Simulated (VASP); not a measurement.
Consider the following.

```
Mo
1.0
    4.47461     0.00000     0.00000
   -2.23730     3.87512     0.00000
    0.00000     0.00000    24.20053
Mo
10
Direct
  0.00000   0.00000   0.33016
  0.66667   0.33333   0.36790
  0.33333   0.66667   0.40564
  0.00000   0.00000   0.44339
  0.66667   0.33333   0.48113
  0.33333   0.66667   0.51887
  0.00000   0.00000   0.55661
  0.66667   0.33333   0.59435
  0.33333   0.66667   0.63210
  0.00000   0.00000   0.66984
```

Method: PBE GGA, VASP's PBE PAW potentials (set 64) (plane waves; VASP). Settings: PREC = Normal, EDIFF = 1E-5, 400 eV cut-off, 7×7×1 Γ-centred mesh, first-order Methfessel-Paxton smearing of 0.10 eV, potentials Mo_sv.

Task: The ions are relaxed. Give the cell that the relaxation ends in.

Result: 
```
Mo
1.0
    4.47461     0.00000     0.00000
   -2.23730     3.87512     0.00000
    0.00000     0.00000    24.20053
Mo
10
Direct
  0.00000   0.00000   0.34136
  0.66667   0.33333   0.37077
  0.33333   0.66667   0.39979
  0.00000   0.00000   0.44329
  0.66667   0.33333   0.47879
  0.33333   0.66667   0.52121
  0.00000   0.00000   0.55671
  0.66667   0.33333   0.60021
  0.33333   0.66667   0.62923
  0.00000   0.00000   0.65864
```

Task: How much energy does the relaxation gain?

Result: The energy (σ→0) changes by -86.0 meV/atom, in 15 ionic steps.

The cell is a thin slab with vacuum, built from Mo (bcc): (111) face.
